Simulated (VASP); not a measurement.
# Cd: surface energy and work function by face, part 3 of 5

How do surface energy, work function and relaxation of Cd depend on the face?

VASP 6.6.1; r2SCAN; plane waves and PAW (Cd).

So far. Step 3 (The bulk reference, job self-consistent run, k-mesh …): The run ends at a pressure of 0.46 GPa. Step 4 (Surface relaxation, 8 atoms): The run ended after 4 ionic steps, 0.002 eV below its first step, once the forces on the free atoms met EDIFFG = -0.03.

### Step 5. Vacuum level and density of states, 8 atoms, face Cd(0001)

A static run writes the electrostatic potential without exchange and correlation (LVHAR), which is flat in the vacuum and gives the level to count from. The dipole correction cancels the field that unlike faces would set up across the vacuum.

File INCAR:

```
SYSTEM = Cd
PREC = Normal
ENCUT = 320
EDIFF = 1E-06
NELM = 120
ISMEAR = 1
SIGMA = 0.15
LREAL = .FALSE.
ALGO = Normal
METAGGA = R2SCAN
LASPH = .TRUE.
NBANDS = 59
LORBIT = 11
LWAVE = .FALSE.
LCHARG = .TRUE.
KPAR = 4
IDIPOL = 3
LDIPOL = .TRUE.
DIPOL = 0.5 0.5 0.5
LVHAR = .TRUE.
LVACPOTAV = .TRUE.
NEDOS = 1500
```

File POSCAR:

```
Cd
1.0
    2.9590093216      0.0000000000      0.0000000000
    1.4795046608      2.5625772425      0.0000000000
    0.0000000000      0.0000000000     35.1472876063
Cd
8
Direct
    0.6666666700      0.6666666700      0.2135665254
    0.0000000000      0.0000000000      0.2950638580
    0.6666666700      0.6666666700      0.3767401899
    0.0000000000      0.0000000000      0.4587998917
    0.6666666700      0.6666666700      0.5412001083
    0.0000000000      0.0000000000      0.6232598101
    0.6666666700      0.6666666700      0.7049361420
    0.0000000000      0.0000000000      0.7864334746
```

File KPOINTS:

```
Automatic mesh
0
Gamma
12 12 1
0 0 0
```

Potentials, in the order of the species: Cd (PBE family, release 64).

Launch:

```sh
$ mpirun -np 4 vasp_std
```

Log:

```text
[... set-up lines as in an earlier step ...]
 entering main loop
       N       E                     dE             d eps       ncg     rms          rms(c)
DAV:   1     0.400012263879E+03    0.40001E+03   -0.39438E+04  2410   0.107E+03
DAV:   2    -0.170824624784E+03   -0.57084E+03   -0.55692E+03  2374   0.347E+02
DAV:   3    -0.189231691184E+03   -0.18407E+02   -0.18297E+02  2463   0.706E+01
DAV:   4    -0.189328559957E+03   -0.96869E-01   -0.96760E-01  2453   0.451E+00
DAV:   5    -0.189330273742E+03   -0.17138E-02   -0.17136E-02  2546   0.487E-01    0.921E+00
DAV:   6    -0.160547474414E+03    0.28783E+02   -0.21099E+01  2491   0.343E+01    0.135E+01
DAV:   7    -0.160511997828E+03    0.35477E-01   -0.36891E-01  2408   0.465E+00    0.115E+01
DAV:   8    -0.161309354159E+03   -0.79736E+00   -0.32920E+00  2423   0.198E+01    0.786E+00
DAV:   9    -0.160917045024E+03    0.39231E+00   -0.12606E+01  2399   0.181E+01    0.152E+00
DAV:  10    -0.160578706851E+03    0.33834E+00   -0.16686E+00  2434   0.885E+00    0.136E+00
DAV:  11    -0.160589125387E+03   -0.10419E-01   -0.12101E-01  2453   0.239E+00    0.123E+00
DAV:  12    -0.160590943303E+03   -0.18179E-02   -0.38366E-03  2424   0.507E-01    0.118E+00
DAV:  13    -0.160590413527E+03    0.52978E-03   -0.11977E-04  2491   0.868E-02    0.116E+00
DAV:  14    -0.160578815453E+03    0.11598E-01   -0.22582E-02  2418   0.137E+00    0.635E-01
DAV:  15    -0.160584881675E+03   -0.60662E-02   -0.13076E-01  2407   0.362E+00    0.109E+00
DAV:  16    -0.160576263035E+03    0.86186E-02   -0.39072E-02  2459   0.158E+00    0.422E-01
DAV:  17    -0.160577000548E+03   -0.73751E-03   -0.18443E-03  2359   0.325E-01    0.353E-01
DAV:  18    -0.160576392108E+03    0.60844E-03   -0.64022E-04  2467   0.290E-01    0.272E-01
DAV:  19    -0.160575837827E+03    0.55428E-03   -0.48053E-03  2429   0.525E-01    0.163E-01
DAV:  20    -0.160575919942E+03   -0.82115E-04   -0.54844E-04  2405   0.192E-01    0.156E-01
DAV:  21    -0.160575915047E+03    0.48947E-05   -0.91048E-06  2277   0.149E-02    0.155E-01
DAV:  22    -0.160575915656E+03   -0.60843E-06   -0.26515E-07  1373   0.378E-03
 -----------------------------------------------------------------------------
|                                                                             |
|           W    W    AA    RRRRR   N    N  II  N    N   GGGG   !!!           |
|           W    W   A  A   R    R  NN   N  II  NN   N  G    G  !!!           |
|           W    W  A    A  R    R  N N  N  II  N N  N  G       !!!           |
|           W WW W  AAAAAA  RRRRR   N  N N  II  N  N N  G  GGG   !            |
|           WW  WW  A    A  R   R   N   NN  II  N   NN  G    G                |
|           W    W  A    A  R    R  N    N  II  N    N   GGGG   !!!           |
|                                                                             |
|     Did not find any points to average over, which means that no vacuum     |
|     field-free region was found. Please increase the size of  your cell     |
|     in the dimension of the dipole correction to obtain accurate            |
|     workfunction values.                                                    |
|                                                                             |
 -----------------------------------------------------------------------------

   1 F= -.16057592E+03 E0= -.16057675E+03  d E =0.251536E-02
```

Wall time 83 s (4 MPI ranks of Intel Xeon 6975P-C (Granite Rapids), shared host); peak memory 0.91 GiB; 4.6 min of CPU time.

OUTCAR, selected parts (step 5):

```text
   NELECT =      96.0000    total number of electrons

 dipolmoment           0.000000      0.000000     -0.000052 electrons x Angstroem

 E-fermi :   0.6319

 k-point     1 :       0.0000    0.0000    0.0000
  band No.  band energies     occupation
    ...
     47      -4.6907      2.00000
     48      -3.6579      2.00000
     49      -2.1352      2.00000
     50      -0.8814      2.00000
     51       0.5793      1.55563
     52       2.0463     -0.00000
     53       3.4226     -0.00000
     54       4.3874      0.00000
     55       4.4820      0.00000
     56       5.7908      0.00000
    ...

  Total       -0.3972845     -0.3972845      0.1088942      0.0000000      0.0000000      0.0000000
  in kB       -2.3883454     -2.3883454      0.6546363      0.0000000      0.0000000      0.0000000
  external PRESSURE =      -1.3740181 kB  Pullay stress =       0.0000000 kB

 POSITION                                       TOTAL-FORCE (eV/Angst)
 -----------------------------------------------------------------------------------
      2.95901      1.70838      7.50628        -0.000000      0.000000     -0.005672
      0.00000      0.00000     10.37069         0.000000      0.000000     -0.007908
      2.95901      1.70838     13.24140        -0.000000     -0.000000     -0.029585
      0.00000      0.00000     16.12557         0.000000     -0.000000     -0.012295
      2.95901      1.70838     19.02172        -0.000000      0.000000      0.012295
      0.00000      0.00000     21.90589         0.000000     -0.000000      0.029585
      2.95901      1.70838     24.77659        -0.000000     -0.000000      0.007908
      0.00000      0.00000     27.64100         0.000000     -0.000000      0.005672
 -----------------------------------------------------------------------------------
    total drift:                               -0.000019     -0.000011     -0.005351

  FREE ENERGIE OF THE ION-ELECTRON SYSTEM (eV)
  ---------------------------------------------------
  free  energy   TOTEN  =      -160.5759156557 eV

  energy  without entropy=     -160.5784310130  energy(sigma->0) =     -160.57675411

 vacuum level on the upper side and lower side of the slab         4.449         4.450

[... 8 parts as in an earlier step ...]

[... 9 further parts left out ...]
```

Numbers from this step:

| Quantity | Value |
| --- | --- |
| electronic cycles | 22 |
| energy at zero smearing | -160.5768 eV |
| Fermi energy | 0.6319 eV |
| dipole moment | 0, 0, -5.20e-5 e·Å |
| vacuum levels | 4.461, 4.462 eV |
| work functions of the upper and lower face | 3.829, 3.830 eV |

The planar average of the electrostatic potential oscillates, so the rows of the table below give means over windows of 2.86 Å about each position, cut where the curve ends. Its maxima inside the range that stand out by 2 % of the span (Å: eV): 8.9: 1.23, 11.8: 1.19, 14.7: 1.18, 17.6: 1.19, 20.4: 1.18, 23.4: 1.19, 26.3: 1.23. Its minima: 7.5: -6.57, 10.3: -6.83, 13.3: -6.86, 16.1: -6.96, 19.0: -6.96, 21.9: -6.86, 24.8: -6.83, 27.7: -6.57.

Zero at the Fermi level. Planar average of the electrostatic potential against height; means over each step:

height (Å), planar average of the electrostatic potential (eV) and a bar from the least value:
```
     1.43       3.83 ##############################
     4.29       3.75 ##############################
     7.15      -2.45 ###
    10.01      -2.99 
    12.87      -3.03 
    15.73      -3.09 
    18.59      -3.08 
    21.45      -3.02 
    24.31      -3.00 
    27.17      -2.83 #
    30.03       3.20 ###########################
    32.89       3.83 ##############################
```

Density of states in the PAW spheres, an atom over height of the layer and energy from the Fermi level.

Values in states/eV, 22 rows by 8 columns, each cell a mean:
```
0.117 0.150 0.165 0.223 0.223 0.165 0.150 0.117
0.087 0.078 0.113 0.103 0.103 0.113 0.078 0.087
0.097 0.076 0.061 0.032 0.032 0.061 0.076 0.097
0.135 0.143 0.125 0.108 0.108 0.125 0.143 0.135
0.194 0.220 0.165 0.244 0.244 0.165 0.220 0.194
0.103 0.127 0.162 0.116 0.116 0.162 0.127 0.103
0.160 0.129 0.168 0.147 0.147 0.168 0.129 0.160
0.112 0.110 0.107 0.124 0.124 0.107 0.110 0.112
0.134 0.127 0.100 0.116 0.116 0.100 0.127 0.134
0.143 0.181 0.161 0.160 0.160 0.161 0.181 0.143
0.113 0.118 0.159 0.135 0.135 0.159 0.118 0.113
0.137 0.124 0.125 0.135 0.135 0.125 0.124 0.137
0.126 0.111 0.103 0.114 0.114 0.103 0.111 0.126
0.126 0.131 0.099 0.092 0.092 0.099 0.131 0.126
0.119 0.128 0.142 0.130 0.130 0.142 0.128 0.119
0.096 0.075 0.091 0.108 0.108 0.091 0.075 0.096
0.100 0.076 0.075 0.079 0.079 0.075 0.076 0.100
0.078 0.087 0.070 0.081 0.081 0.070 0.087 0.078
0.085 0.086 0.128 0.111 0.111 0.128 0.086 0.085
0.061 0.057 0.052 0.060 0.060 0.052 0.057 0.061
0.043 0.063 0.066 0.054 0.054 0.066 0.063 0.043
0.053 0.078 0.072 0.093 0.093 0.072 0.078 0.053
```
Columns: height of the layer (Å) from 7.5 to 27.6; rows upwards: energy from the Fermi level (eV) from -7.9 to 0.5.

Valence density in the ca plane at fractional y = 0.000, with atoms of Cd within 0.2 Å of it. It is the smooth field of the valence electrons, not physical close to the nuclei.

Values in e/Å³, 5 rows by 16 columns, each cell a mean:
```
1.2 0.1 0.2 0.1 0.9 4.7 0.5 0.1 0.2 0.1 2.0 3.9 0.2 0.0 0.0 0.0
0.2 0.2 0.5 0.2 0.2 0.6 0.2 0.2 0.5 0.1 0.3 0.5 0.1 0.0 0.0 0.0
0.1 0.2 0.7 0.2 0.1 0.2 0.1 0.3 0.7 0.1 0.2 0.2 0.1 0.0 0.0 0.0
0.4 0.1 0.3 0.2 0.3 1.4 0.2 0.2 0.3 0.1 0.6 1.2 0.1 0.0 0.0 0.0
1.6 0.1 0.2 0.1 1.2 6.4 0.7 0.1 0.2 0.1 2.6 5.4 0.2 0.0 0.0 0.0
```
Columns run along c (16.0 Å, from fractional 0.47 to 0.93 of the cell), rows up along a (3.0 Å). Atoms in or near the plane, at fractional coordinates: Cd at (0.62, 0.00), Cd at (0.79, 0.00).

The map of layer states is cut here 0.5 eV above the Fermi level, so it leaves out the states above that.

The vacuum level lies 3.83 eV above the Fermi level at the upper face; both faces agree, as the slab has next to no dipole.

The program found no field-free point at its default tolerance, and its printed vacuum level lies off the flat part of the planar average, by -0.01 eV at the upper face; the levels here are read from the flat part.

On this mesh the fine structure of the density of states is sampling noise, and high empty states may be cut by the number of bands.

### Step 6. Surface relaxation, 12 atoms

System of this step: Cd(10-10). The cell holds 12 atoms: 12 Cd. Cell: a = 2.959 Å, b = 5.756 Å, c = 28.667 Å, α = 90.0°, β = 90.0°, γ = 90.0°. It derives from Cd. 12 layers of hcp Cd, cut at this functional's lattice. Vacuum lies along c.

File INCAR:

```
SYSTEM = Cd
PREC = Normal
ENCUT = 320
EDIFF = 1E-05
NELM = 120
ISMEAR = 1
SIGMA = 0.15
LREAL = .FALSE.
ALGO = Normal
METAGGA = R2SCAN
LASPH = .TRUE.
NBANDS = 89
LORBIT = 11
LWAVE = .FALSE.
LCHARG = .FALSE.
KPAR = 4
IBRION = 2
NSW = 40
ISIF = 2
EDIFFG = -0.03
POTIM = 0.4
MAXMIX = 40
```

File POSCAR:

```
Cd
1.0
    2.9590093216      0.0000000000      0.0000000000
    0.0000000000      5.7563678875      0.0000000000
    0.0000000000      0.0000000000     28.6670786269
Cd
12
Direct
    0.0000000000      0.0000000000      0.2616241500
    0.5000000000      0.0000000000      0.3510150900
    0.5000000000      0.5000000000      0.2914211300
    0.0000000000      0.0000000000      0.4404060400
    0.0000000000      0.5000000000      0.3808120700
    0.5000000000      0.0000000000      0.5297969800
    0.5000000000      0.5000000000      0.4702030200
    0.0000000000      0.0000000000      0.6191879300
    0.0000000000      0.5000000000      0.5595939600
    0.5000000000      0.0000000000      0.7085788700
    0.5000000000      0.5000000000      0.6489849100
    0.0000000000      0.5000000000      0.7383758500
```

File KPOINTS:

```
Automatic mesh
0
Gamma
10 5 1
0 0 0
```

Launch:

```sh
$ mpirun -np 4 vasp_std
```

Log:

```text
[banner, memory and clock lines left out]
running    4 mpi-ranks, on    1 nodes
[...]
[... a notice as in an earlier step ...]

 LDA part: xc-table for (None), standard interpolation
 POSCAR, INCAR and KPOINTS ok, starting setup
[...]
entering main loop
       N       E                     dE             d eps       ncg     rms          rms(c)
DAV:   1     0.557078952558E+03    0.55708E+03   -0.57598E+04  3628   0.102E+03
DAV:   2    -0.255316771025E+03   -0.81240E+03   -0.79322E+03  3392   0.332E+02
DAV:   3    -0.282762838833E+03   -0.27446E+02   -0.27187E+02  3590   0.673E+01
DAV:   4    -0.282929651731E+03   -0.16681E+00   -0.16654E+00  3488   0.451E+00
[...]
DAV:  14    -0.239737120395E+03   -0.38066E-04   -0.24366E-04  3374   0.132E-01    0.367E-02
DAV:  15    -0.239737159188E+03   -0.38793E-04   -0.12390E-04  3318   0.599E-02    0.259E-02
DAV:  16    -0.239737151624E+03    0.75637E-05   -0.82268E-06  2123   0.232E-02
   1 F= -.23973715E+03 E0= -.23973736E+03  d E =-.239737E+03
[... from here on, the cycles between the ionic steps are left out ...]
   2 F= -.23975459E+03 E0= -.23975464E+03  d E =-.174391E-01
   3 F= -.23979800E+03 E0= -.23979755E+03  d E =-.608534E-01
   4 F= -.23984012E+03 E0= -.23983916E+03  d E =-.102966E+00
   5 F= -.23986583E+03 E0= -.23986502E+03  d E =-.257139E-01
   6 F= -.23991645E+03 E0= -.23991611E+03  d E =-.763305E-01
   7 F= -.23991050E+03 E0= -.23991055E+03  d E =-.703848E-01
   8 F= -.23993388E+03 E0= -.23993385E+03  d E =-.937605E-01
   9 F= -.23995327E+03 E0= -.23995335E+03  d E =-.193895E-01
  10 F= -.24000163E+03 E0= -.24000182E+03  d E =-.677523E-01
  11 F= -.24007410E+03 E0= -.24007349E+03  d E =-.140217E+00
  12 F= -.24008341E+03 E0= -.24008406E+03  d E =-.149530E+00
  13 F= -.24009143E+03 E0= -.24009102E+03  d E =-.157556E+00
  14 F= -.24009181E+03 E0= -.24009155E+03  d E =-.157935E+00
[...]
hard stop encountered!  aborting job ...
[...]
|     The electronic self-consistency was not achieved in the given           |
[...]
soft stop encountered!  aborting job ...
  15 F= -.24005976E+03 E0= -.24005948E+03  d E =-.831858E-03
 deleting file STOPCAR
```

Wall time 25 min (4 MPI ranks); peak memory 1.6 GiB.

Step by step:

```
step  energy less that of the first step (eV)  largest force (eV/Å)
   1                                   0.0000                0.4027
   2                                  -0.0174                0.3792
   3                                  -0.0609                0.2891
   4                                  -0.1030                0.3767
   5                                  -0.1287                0.3090
   6                                  -0.1793                0.3042
   7                                  -0.1733                0.8153
   8                                  -0.1967                0.5401
   9                                  -0.2161                0.5143
  10                                  -0.2645                0.4527
  11                                  -0.3369                0.3395
  12                                  -0.3463                0.1668
  13                                  -0.3543                0.2343
  14                                  -0.3547                0.2284
```

The atoms that moved most (Å):

```
atom     dx     dy      dz  length
 Cd3  0.000  0.000  -0.728   0.728
Cd10  0.000  0.000   0.728   0.728
 Cd8  0.000  0.000   0.467   0.467
 Cd5  0.000  0.000  -0.467   0.467
 Cd6  0.000  0.000   0.307   0.307
 Cd7  0.000  0.000  -0.307   0.307
 Cd4  0.000  0.000   0.291   0.291
 Cd9  0.000  0.000  -0.291   0.291
```

Final coordinates:

```xyz
12
Lattice="2.9590 0.0000 0.0000 0.0000 5.7564 0.0000 0.0000 0.0000 28.6671" Properties=species:S:1:pos:R:3
Cd    0.0000    0.0000    7.7229
Cd    1.4795    0.0000   10.3506
Cd    1.4795    2.8782    7.6261
Cd    0.0000    0.0000   12.9165
Cd    0.0000    2.8782   10.4496
Cd    1.4795    0.0000   15.4945
Cd    1.4795    2.8782   13.1726
Cd    0.0000    0.0000   18.2175
Cd    0.0000    2.8782   15.7506
Cd    1.4795    0.0000   21.0410
Cd    1.4795    2.8782   18.3165
Cd    0.0000    2.8782   20.9442
```

The stop cut the electronic loop of the last step short, so that step is set aside; the step before it may be unsound too where the loop had begun to diverge.

The run met its time limit with a largest force of 0.23 eV/Å at its last finished step, so it is continued.

[end of part 3 of 5]

[Lines on the potential files, build, host, timing and source positions are cut from VASP's logs without a mark.]

[Logs are printed without paths, hosts, clocks, repeated set-up lines and the standing remarks that a program may print on its own settings, such as how far it seeks lower states.]

[Hosts, paths, dates, database ids (printed as entryN), source tags and the programs' standing remarks are cut or masked in the printed files.]

[Runs that stopped without an error message from VASP are left out.]

[In band tables of VASP the shares of atoms and orbitals are scaled to a sum of 1 inside the atoms' spheres.]
